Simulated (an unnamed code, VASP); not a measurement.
# CdO: VASP beside the unnamed code, part 3 of 3

Wanted: the spread between two codes on one cell, functional and k mesh. The cell is taken from a series of runs on this material, whose earlier steps may have relaxed, scaled, displaced or heated it; both programs get it as it stands.

VASP 6.6.1 and the unnamed code.

So far: unnamed code: zone-centre phonons, LDA, pair 1; Side by side; Other set-ups; the unnamed code: zone-centre phonons, LDA, pair 2; VASP: zone-centre phonons, LDA, pair 2; the unnamed code: zone-centre phonons, LDA, pair 3.

## (10) VASP: zone-centre phonons, LDA, pair 3

Level of this step: LDA; plane waves and PAW (Cd, O) (VASP).

The same cell, functional (in two slightly different forms) and mesh now go to VASP, with its own data sets.

Input file INCAR:

```
SYSTEM = CdO
PREC = Accurate
ENCUT = 600
EDIFF = 1E-08
NELM = 120
ISMEAR = 0
SIGMA = 0.01
LREAL = .FALSE.
ALGO = Normal
GGA = PW92
NBANDS = 15
LORBIT = 11
LWAVE = .FALSE.
LCHARG = .FALSE.
ISIF = 2
IBRION = 8
LASPH = .TRUE.
GGA_COMPAT = .FALSE.
EFERMI = MIDGAP
NELMDL = -8
KPAR = 2
```

Input file POSCAR:

```
CdO
1.0
    3.6087991878      0.0000000000      0.0000000000
   -1.8043995939      3.0943680928      0.0000000000
    0.0000000000      0.0000000000     23.8000000000
Cd O
1 1
Direct
    0.3322705911      0.6645411821      0.4201680672
    0.6677294090      0.3354588179      0.4201680672
```

Input file KPOINTS:

```
Automatic mesh
0
Gamma
9 9 1
0 0 0
```

Potentials, in the order of the species: Cd and O (LDA family, release 64).

Started as:

```console
$ mpirun -np 2 vasp_std
```

Numbers of over 12 decimals in the logs are rounded to 6 here.

What it wrote:

```text
[... set-up lines as in an earlier step ...]
 entering main loop
       N       E                     dE             d eps       ncg     rms          rms(c)
DAV:   1     0.155988681986E+03    0.15599E+03   -0.66805E+03   750   0.952E+02
DAV:   2     0.104884494841E+02   -0.14550E+03   -0.13475E+03  1036   0.228E+02
DAV:   3    -0.103050251889E+02   -0.20793E+02   -0.20190E+02   799   0.924E+01
DAV:   4    -0.107677540273E+02   -0.46273E+00   -0.46228E+00   855   0.159E+01
[...]
DAV:  26    -0.837926785426E+01   -0.79807E-07   -0.13870E-09   586   0.217E-04    0.439E-05
DAV:  27    -0.837926786498E+01   -0.10716E-07   -0.28161E-10   641   0.138E-04    0.118E-05
DAV:  28    -0.837926787194E+01   -0.69626E-08   -0.49586E-11   571   0.549E-05
   1 F= -.83792679E+01 E0= -.83792679E+01  d E =0.000000E+00
 Linear response reoptimize wavefunctions to high precision
DAV:   1    -0.837926787315E+01   -0.12069E-08    0.69467E-11   606   0.228E-05
DAV:   2    -0.837926787316E+01   -0.18190E-10    0.91097E-11   599   0.808E-06
 Linear response DOF=           6
 Linear response progress:
[...]
RMM:   9    -0.353370727993E+00    0.15073E-06   -0.25160E-10  1295   0.151E-04    0.513E-05
RMM:  10    -0.353370886161E+00   -0.15817E-06   -0.17418E-09  1355   0.730E-05    0.114E-05
RMM:  11    -0.353370885389E+00    0.77267E-09   -0.85184E-09  1344   0.261E-05    0.553E-06
 first order change of Fermi-energy   0.58010E+00
 force on displaced ion       2 direction 2 :  -0.000 -10.871   0.000
 Linear response progress:
  Degree of freedom:   6/  6
       N       E                     dE             d eps       ncg     rms          rms(c)
RMM:   1    -0.388414251079E+00   -0.38841E+00    0.25429E-01  1401   0.345E+00
RMM:   2    -0.381896690988E+00    0.65176E-02   -0.57111E-03  1150   0.518E-01    0.115E-01
RMM:   3    -0.382634766405E+00   -0.73808E-03   -0.57916E-04  1254   0.140E-01    0.621E-02
RMM:   4    -0.383654205844E+00   -0.10194E-02   -0.42823E-04  1242   0.116E-01    0.138E-02
[...]
RMM:  14    -0.383606298297E+00   -0.16618E-06   -0.12765E-07  1541   0.165E-04    0.783E-06
RMM:  15    -0.383606225213E+00    0.73084E-07   -0.30231E-07  1532   0.816E-05    0.429E-06
RMM:  16    -0.383606229311E+00   -0.40976E-08   -0.59854E-08  1508   0.545E-05    0.100E-06
 first order change of Fermi-energy   0.44090E-03
 force on displaced ion       2 direction 3 :  -0.000   0.002  -1.659
 Linear response finished
```

Parts of OUTCAR (step 10):

```text
  Total       -0.0213962      0.0422470     -0.0544376      0.0000000      0.0000000      0.0000000
  in kB       -0.1289840      0.2546798     -0.3281692      0.0000000      0.0000000      0.0000000
  external PRESSURE =      -0.0674911 kB  Pullay stress =       0.0000000 kB

 POSITION                                       TOTAL-FORCE (eV/Angst)
 -----------------------------------------------------------------------------------
      0.00000      2.05634     10.00000         0.000000      0.000852      0.000000
      1.80440      1.03803     10.00000        -0.000000     -0.000852      0.000000
 -----------------------------------------------------------------------------------
    total drift:                               -0.000001     -0.000196     -0.000018

[... 1 part as in an earlier step ...]

[... 1 further part left out ...]
```

## (11) Side by side

What differs besides the data sets and the points named for the pairs above, as far as they apply: the data sets hold 26 valence electrons in the unnamed code (on its PAW soft_1 files) and 18 in VASP. Total energies have different zeros and are not compared.

Both answers:

| quantity | unnamed code | VASP | difference |
| --- | --- | --- | --- |
| optical mode 1 (cm⁻¹) | 192.0 | 179.3 | +7.06 % |
| optical mode 2 (cm⁻¹) | 432.6 | 459.4 | -5.83 % |
| optical mode 3 (cm⁻¹) | 447.3 | 474.0 | -5.64 % |

Modes are paired by rising frequency, not by their patterns, so a pair may set unlike modes beside each other; they are those without the splitting of longitudinal modes. Where the cell holds vacuum, a pressure given here is an average over it and none of the material.

## (12) What came out

- r.m.s. difference of the optical zone-centre modes, each program's sorted by frequency (zone-centre phonons, LDA, pair 1): 26 cm⁻¹
- difference in optical mode 1 (zone-centre phonons, LDA, pair 1): +10.3 %
- r.m.s. difference of the optical zone-centre modes, each program's sorted by frequency (zone-centre phonons, LDA, pair 2): 25 cm⁻¹
- difference in optical mode 1 (zone-centre phonons, LDA, pair 2): +8.9 %
- r.m.s. difference of the optical zone-centre modes, each program's sorted by frequency (zone-centre phonons, LDA, pair 3): 23 cm⁻¹
- difference in optical mode 1 (zone-centre phonons, LDA, pair 3): +7.1 %

The r.m.s. difference of the optical zone-centre modes, each program's sorted by frequency is 26 cm⁻¹ (zone-centre phonons, LDA, pair 1). The data sets hold unlike numbers of valence electrons (26 in the unnamed code and 18 in VASP), so part of the differences may come from the potentials. Among the rows given in per cent, the largest difference of the zone-centre phonons, LDA, pair 1 pair is in optical mode 1, +10.3 %. Zone-centre phonons, LDA, pair 1, VASP with the data sets Cd_sv_GW and O: the difference in optical mode 1 goes from 10 to 2.8 %; the difference in optical mode 2 goes from -6.0 to -1.4 %; the difference in optical mode 3 goes from -5.5 to -1.2 %. Among the rows given in per cent, the largest difference of the zone-centre phonons, LDA, pair 2 pair is in optical mode 1, +8.9 %. What causes the difference of the zone-centre phonons, LDA, pair 2 pair stays open here. Among the rows given in per cent, the largest difference of the zone-centre phonons, LDA, pair 3 pair is in optical mode 1, +7.1 %. 2 further pairs of this series are not shown here. How closely two codes agree says nothing of how well the functional describes the real material.

[Lines on the potential files, build, host, timing and source positions are cut from VASP's logs without a mark.]

[Logs are printed without paths, hosts, clocks, repeated set-up lines and the standing remarks that a program may print on its own settings, such as how far it seeks lower states.]

[Hosts, paths, dates, database ids (printed as entryN), source tags and the programs' standing remarks are cut or masked in the printed files.]

[VASP runs that did not converge can be left out without a line of their own.]
